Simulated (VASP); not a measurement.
# MnSe (CsCl type) (Pm-3m) in VASP: a series of runs

Runs on MnSe (CsCl type). Level: PBEsol. Tasks: single point.

All numbers are computed with VASP 6.6.1; they aren't measurements. Logs are shortened: lines on timing, memory, paths and dates and some standing lists are left out, and cuts for length are marked.

**1. The cell of the first run**

The structure is cubic, space group Pm-3m (No. 221). The conventional cell has a = 2.825 Å, b = 2.825 Å, c = 2.825 Å, α = 90.00°, β = 90.00°, γ = 90.00°. Mn (site symmetry m-3m) has 8 Se at 2.45 Å and 6 Mn at 2.83 Å within 3.2 Å. Se (site symmetry m-3m) has 8 Mn at 2.45 Å and 6 Se at 2.83 Å within 3.2 Å.

**2. Single point, PBEsol, collinear spin, ferromagnetic start**

INCAR

```
SYSTEM = MnSe
PREC = Accurate
ENCUT = 520
EDIFF = 1E-6
ISMEAR = -1
SIGMA = 0.1
LREAL = .False.
LASPH = .True.
NELM = 150
ALGO = Normal
ISIF = 2
LWAVE = .False.
LCHARG = .True.
ISPIN = 2
MAGMOM = 3 0
LORBIT = 11
LMAXMIX = 4
GGA = PS
LELF = .True.
LVHAR = .True.
NBANDS = 20
```

KPOINTS

```
Automatic mesh
0
Gamma
  15 15 15
  0 0 0
```

POSCAR

```
MnSe
1.0
    2.8250455805      0.0000000000      0.0000000000
    0.0000000000      2.8250455805      0.0000000000
    0.0000000000      0.0000000000      2.8250455805
Mn Se
1 1
Direct
    0.0000000000      0.0000000000      0.0000000000
    0.5000000000      0.5000000000      0.5000000000
```

Potentials or basis: VASP PAW PBE potentials, release 64 (Mn_pv, Se).

On the command line:

```
cat potpaw_PBE.64/Mn_pv/POTCAR potpaw_PBE.64/Se/POTCAR > POTCAR
mpirun -np 1 vasp_std > vasp.out
```

OUTCAR:

```text
SYSTEM = MnSe
   PREC = Accurate
   ENCUT = 520
   EDIFF = 1E-6
   ISMEAR = -1
   LREAL = .False.
   LASPH = .True.
   NELM = 150
   ISIF = 2
   ISPIN = 2
   LORBIT = 11
   GGA = PS

 ion  position               nearest neighbor table
   1  0.000  0.000  0.000-   2 2.45   2 2.45   2 2.45   2 2.45   2 2.45   2 2.45   2 2.45   2 2.45

   2  0.500  0.500  0.500-   1 2.45   1 2.45   1 2.45   1 2.45   1 2.45   1 2.45   1 2.45   1 2.45

  LATTYP: Found a simple cubic cell.
 ALAT       =     2.8250455805

  Lattice vectors:

 A1 = (   2.8250455805,   0.0000000000,   0.0000000000)
 A2 = (   0.0000000000,   2.8250455805,   0.0000000000)
 A3 = (   0.0000000000,   0.0000000000,   2.8250455805)

Analysis of symmetry for initial positions (statically):
=====================================================================
 Subroutine PRICEL returns:
 Original cell was already a primitive cell.

 Routine SETGRP: Setting up the symmetry group for a
 simple cubic supercell.

 Subroutine GETGRP returns: Found 48 space group operations
 (whereof 48 operations were pure point group operations)
 out of a pool of 48 trial point group operations.

The static configuration has the point symmetry O_h .

Analysis of symmetry for dynamics (positions and initial velocities):
=====================================================================
 Subroutine PRICEL returns:
 Original cell was already a primitive cell.

 Routine SETGRP: Setting up the symmetry group for a
 simple cubic supercell.

 Subroutine GETGRP returns: Found 48 space group operations
 (whereof 48 operations were pure point group operations)
 out of a pool of 48 trial point group operations.

The dynamic configuration has the point symmetry O_h .

Analysis of structural, dynamic, and magnetic symmetry:
=====================================================================
 Subroutine PRICEL returns:
 Original cell was already a primitive cell.

 Routine SETGRP: Setting up the symmetry group for a
 simple cubic supercell.

 Subroutine GETGRP returns: Found 48 space group operations
 (whereof 48 operations were pure point group operations)
 out of a pool of 48 trial point group operations.

The overall configuration has the point symmetry O_h .

 Subroutine INISYM returns: Found 48 space group operations
 (whereof 48 operations are pure point group operations),
 and found     1 'primitive' translations

----------------------------------------------------------------------------------------

                                     Primitive cell

  volume of cell :      22.5464

  direct lattice vectors                    reciprocal lattice vectors
     2.825045580  0.000000000  0.000000000     0.353976590  0.000000000  0.000000000
     0.000000000  2.825045580  0.000000000     0.000000000  0.353976590  0.000000000
     0.000000000  0.000000000  2.825045580     0.000000000  0.000000000  0.353976590

  length of vectors
     2.825045580  2.825045580  2.825045580     0.353976590  0.353976590  0.353976590

  position of ions in fractional coordinates (direct lattice)
     0.000000000  0.000000000  0.000000000
     0.500000000  0.500000000  0.500000000

  ion indices of the primitive-cell ions
   primitive index   ion index
                 1           1
                 2           2

----------------------------------------------------------------------------------------

 KPOINTS: Automatic mesh

Automatic generation of k-mesh.
 Grid dimensions read from file:
 generate k-points for:   15   15   15

 Generating k-lattice:

  Cartesian coordinates                     Fractional coordinates (reciprocal lattice)
     0.023598439  0.000000000  0.000000000     0.066666667  0.000000000  0.000000000
     0.000000000  0.023598439  0.000000000     0.000000000  0.066666667  0.000000000
     0.000000000  0.000000000  0.023598439     0.000000000  0.000000000  0.066666667

  Length of vectors
     0.023598439  0.023598439  0.023598439

  Shift w.r.t. Gamma in fractional coordinates (k-lattice)
     0.000000000  0.000000000  0.000000000

 Subroutine IBZKPT returns following result:
 ===========================================

 Found    120 irreducible k-points:

 Following reciprocal coordinates:
            Coordinates               Weight
  0.000000  0.000000  0.000000      1.000000
  0.066667  0.000000  0.000000      6.000000
  0.133333  0.000000  0.000000      6.000000
  0.200000  0.000000  0.000000      6.000000
  0.266667  0.000000  0.000000      6.000000
  0.333333  0.000000  0.000000      6.000000
[... 16 lines left out ...]
  0.266667  0.200000  0.000000     24.000000
  0.333333  0.200000  0.000000     24.000000
 [... further k-points ...]
   k-points           NKPTS =    120   k-points in BZ     NKDIM =    120   number of bands    NBANDS=     20
   number of dos      NEDOS =    301   number of ions     NIONS =      2
   total plane-waves  NPLWV =  13824
   dimension x,y,z NGX =    24 NGY =   24 NGZ =   24
   dimension x,y,z NGXF=    48 NGYF=   48 NGZF=   48
   ions per type =               1   1
   NGX,Y,Z   is equivalent  to a cutoff of  14.12, 14.12, 14.12 a.u.
   NGXF,Y,Z  is equivalent  to a cutoff of  28.25, 28.25, 28.25 a.u.
 SYSTEM =  MnSe
   PREC   = accura    normal or accurate (medium, high low for compatibility)
   ISTART =      0    job   : 0-new  1-cont  2-samecut
   ICHARG =      2    charge: 1-file 2-atom 10-const
   ISPIN  =      2    spin polarized calculation?
   LNONCOLLINEAR =      F non collinear calculations
   LSORBIT =      F    spin-orbit coupling
   LASPH  =      T    aspherical Exc in radial PAW
   ENCUT  =  520.0 eV  38.22 Ry    6.18 a.u.   5.25  5.25  5.25*2*pi/ulx,y,z
   NELM   =    150;   NELMIN=  2; NELMDL= -5     # of ELM steps
   EDIFF  = 0.1E-05   stopping-criterion for ELM
   LREAL  =      F    real-space projection
   EDIFFG = 0.1E-04   stopping-criterion for IOM
   NSW    =      0    number of steps for IOM
   IBRION =     -1    ionic relax: 0-MD 1-quasi-New 2-CG
   NFREE  =      0    steps in history (QN), initial steepest desc. (CG)
   ISIF   =      2    stress and relaxation
   ISYM   =      2    0-nonsym 1-usesym 2-fastsym
   POTIM  = 0.5000    time-step for ionic-motion
   TEBEG  =    0.0;   TEEND  =   0.0 temperature during run
   PSTRESS=    0.0 pullay stress
   NELECT =      19.0000    total number of electrons
   NUPDOWN=      -1.0000    fix difference up-down
   EMIN   =  10.00;   EMAX   =-10.00  energy-range for DOS
   EFERMI =   0.00;   METHOD = LEGACY
   ISMEAR =    -1;   SIGMA  =   0.10  broadening in eV -4-tet -1-fermi 0-gaus
   EFERMI_NEDOS =   21; number of points for ismear=-14 and -15
   IALGO  =     38    algorithm
   IMIX   =      4    mixing-type and parameters
     AMIX     =   0.40;   BMIX     =  1.00
     AMIX_MAG =   1.60;   BMIX_MAG =  1.00
  volume/ion in A,a.u.               =      11.27        76.08
  Fermi-wavevector in a.u.,A,eV,Ry     =   1.546324  2.922129 32.533146  2.391119
  Thomas-Fermi vector in A             =   2.651577
   LORBIT       =     11    0 simple, 1 ext, 2 COOP (PROOUT), +10 PAW based schemes
   GGA     = PS    functional components
   LHFCALC =     F    Hartree Fock is set to
   AEXX    =    0.0000 exact exchange contribution
   IVDW    =     0    specifies the selected vdW correction
   LEPSILON=     F    determine dielectric tensor
   LRPA    =     F    only Hartree local field effects (RPA)
 spin polarized calculation
  energy-cutoff  :      520.00
  volume of cell :       22.55
 maximum number of plane-waves:       624
 NGX is ok and might be reduce to    24
   NGX = 11   NGY = 11   NGZ = 11

 number of electron      19.0000015 magnetization       0.0059580

 number of electron      19.0000015 magnetization      -0.0003081

 Free energy of the ion-electron system (eV)
  ---------------------------------------------------
  ext. energy  EPLUGINS =         0.00000000
  ---------------------------------------------------
  free energy    TOTEN  =       -13.02479086 eV

  energy without entropy =      -12.97307756  energy(sigma->0) =      -12.99893421

 E-fermi :  12.4856     XC(G=0): -13.6993

 val. band max:       12.4839175283   @ k =   0.4667   0.2667   0.1333
 cond. band min:      12.5041082649   @ k =   0.2667   0.2667   0.0000
 fundamental gap:      0.0201907366
 Fermi energy:        12.4856422803

 spin component 1

 k-point     1 :       0.0000    0.0000    0.0000
  band No.  band energies     occupation
      1     -35.4859      1.00000
      2     -35.4859      1.00000
      3     -35.4859      1.00000
      4      -6.4206      1.00000
      5       8.8003      1.00000
      6       8.8003      1.00000
[... 12 lines left out ...]
     19      33.1749      0.00000
     20      33.1749      0.00000
[... 507 lines left out ...]
 k-point    24 :       0.3333    0.2000    0.0000
  band No.  band energies     occupation
      1     -35.5826      1.00000
      2     -35.5215      1.00000
      3     -35.4717      1.00000
      4      -4.2307      1.00000
      5       3.9958      1.00000
      6       7.0309      1.00000
[... 12 lines left out ...]
     19      29.7547      0.00000
     20      32.6541      0.00000

 [... further k-points ...]

 spin component 2

 k-point     1 :       0.0000    0.0000    0.0000
  band No.  band energies     occupation
      1     -35.4863      1.00000
      2     -35.4863      1.00000
      3     -35.4863      1.00000
      4      -6.4206      1.00000
      5       8.8000      1.00000
      6       8.8000      1.00000
[... 12 lines left out ...]
     19      33.1749      0.00000
     20      33.1749      0.00000
[... 507 lines left out ...]
 k-point    24 :       0.3333    0.2000    0.0000
  band No.  band energies     occupation
      1     -35.5830      1.00000
      2     -35.5219      1.00000
      3     -35.4721      1.00000
      4      -4.2306      1.00000
      5       3.9958      1.00000
      6       7.0309      1.00000
[... 12 lines left out ...]
     19      29.7547      0.00000
     20      32.6540      0.00000

 [... further k-points ...]

------------------------ aborting loop because EDIFF is reached ----------------------------------------

  FORCE on cell =-STRESS in cart. coord.  units (eV):
  Direction    XX          YY          ZZ          XY          YZ          ZX
  --------------------------------------------------------------------------------------
  -------------------------------------------------------------------------------------
  Total        4.3574399      4.3574399      4.3574399      0.0000000     -0.0000000      0.0000000
  in kB      309.6460993    309.6460993    309.6460993      0.0000000     -0.0000000      0.0000000
  external PRESSURE =     309.6460993 kB  Pullay stress =       0.0000000 kB

 VOLUME and BASIS-vectors are now :
 -----------------------------------------------------------------------------
  energy-cutoff  :      520.00
  volume of cell :       22.55
      direct lattice vectors                 reciprocal lattice vectors
     2.825045580  0.000000000  0.000000000     0.353976590  0.000000000  0.000000000
     0.000000000  2.825045580  0.000000000     0.000000000  0.353976590  0.000000000
     0.000000000  0.000000000  2.825045580     0.000000000  0.000000000  0.353976590

 POSITION                                       TOTAL-FORCE (eV/Angst)
 -----------------------------------------------------------------------------------
      0.00000      0.00000      0.00000         0.000000      0.000000      0.000000
      1.41252      1.41252      1.41252         0.000000      0.000000      0.000000
 -----------------------------------------------------------------------------------
    total drift:                                0.000000      0.000000      0.000000

  FREE ENERGIE OF THE ION-ELECTRON SYSTEM (eV)
  ---------------------------------------------------
  free  energy   TOTEN  =       -13.0247908551 eV

  energy  without entropy=      -12.9730775585  energy(sigma->0) =      -12.99893421

 total charge

# of ion       s       p       d       tot
------------------------------------------
    1        0.298   6.345   5.442  12.085
    2        1.485   2.315   0.229   4.029
--------------------------------------------------
tot          1.783   8.660   5.671  16.114

 magnetization (x)

# of ion       s       p       d       tot
------------------------------------------
    1       -0.000   0.000  -0.000  -0.000
    2       -0.000   0.000   0.000   0.000
--------------------------------------------------
tot         -0.000   0.000  -0.000  -0.000
```

Run time: 1.7 min. Hardware: 1 thread of Oxide Virtual Turin-like, shared host; peak memory 0.18 GiB.

What came out:

```yaml
Free_energy: -13.0248 eV
Pressure: 31.0 GPa
Net_moment: 0.00 μB per cell
Valence_electrons_inside_the_program's_atomic_spheres: Mn 12.09; Se 4.03
```

Levels at points of the mesh, in eV from the Fermi level:
Spin up:
| k point | band 7 | band 8 | band 9 | band 10 | band 11 | band 12 | band 13 | band 14 |
| --- | --- | --- | --- | --- | --- | --- | --- | --- |
| (0.00, 0.00, 0.00) | -1.39 | -1.39 | -1.39 | -0.44 | -0.44 | -0.44 | 6.19 | 8.25 |
Spin down:
```tsv
k point	band 6	band 7	band 8	band 9	band 10	band 11	band 12	band 13	band 14	band 15
(0.00, 0.00, 0.00)	-3.69	-1.39	-1.39	-1.39	-0.44	-0.44	-0.44	6.19	8.25	8.25
```

Caveat: the cell stands under pressure; the moments typed at the start vanished in this run; the PAW data sets were made with another functional, which shifts forces and pressure a little; semilocal functionals often make such compounds metallic where correlation or magnetic order opens a gap, which also shifts bond lengths.

**3. Single point, PBEsol, collinear spin, ferromagnetic start**

INCAR

```
PREC     = Accurate       # precision mode
ENCUT    = 520            # plane-wave cutoff, eV
EDIFF    = 1E-6           # SCF threshold, eV
ISMEAR   = -1             # smearing method
SIGMA    = 0.1            # smearing width, eV
LREAL    = F              # projectors in reciprocal space
LASPH    = T              # aspherical terms in the spheres
NELM     = 150            # most SCF steps
ALGO     = Normal         # electronic algorithm
ISIF     = 2              # what is computed and relaxed
LWAVE    = F              # write WAVECAR
LCHARG   = F              # write CHGCAR
ISPIN    = 2              # spin polarisation
MAGMOM   = 3 0            # initial moments
LORBIT   = 11             # projections on sites
LMAXMIX  = 4              # l up to which the mixer works
GGA      = PS             # functional
NBANDS   = 20             # bands
```

KPOINTS

```
regular mesh
0
Gamma
  15 15 15
```

POSCAR is that of step 2.

Potentials or basis: VASP PAW PBE potentials, release 64 (Mn_pv, Se).

On the command line:

```
cat potpaw_PBE.64/Mn_pv/POTCAR potpaw_PBE.64/Se/POTCAR > POTCAR
mpirun -np 1 vasp_std > vasp.out
```

It took 81 s on 1 thread of Oxide Virtual Turin-like, shared host; peak memory 0.18 GiB.

The run converged. Its results:

* Free energy: -13.0248 eV
* Pressure: 31.0 GPa
* Net moment: 0.00 μB per cell
* Valence electrons inside the program's atomic spheres: Mn 12.09; Se 4.03

Levels at points of the mesh, in eV from the Fermi level:
Spin up:
| k point | band 8 | band 9 | band 10 | band 11 | band 12 | band 13 |
| --- | --- | --- | --- | --- | --- | --- |
| (0.00, 0.00, 0.00) | -1.39 | -1.39 | -0.44 | -0.44 | -0.44 | 6.19 |
Spin down:
| k point | band 6 | band 7 | band 8 | band 9 | band 10 | band 11 | band 12 | band 13 | band 14 | band 15 |
| --- | --- | --- | --- | --- | --- | --- | --- | --- | --- | --- |
| (0.00, 0.00, 0.00) | -3.69 | -1.39 | -1.39 | -1.39 | -0.44 | -0.44 | -0.44 | 6.19 | 8.25 | 8.25 |

Caveat: the cell stands under pressure; the moments typed at the start vanished in this run; the PAW data sets were made with another functional, which shifts forces and pressure a little; semilocal functionals often make such compounds metallic where correlation or magnetic order opens a gap, which also shifts bond lengths. With open d or f shells a metallic result of PBEsol can be an artefact of self-interaction; +U or a hybrid may open a gap.
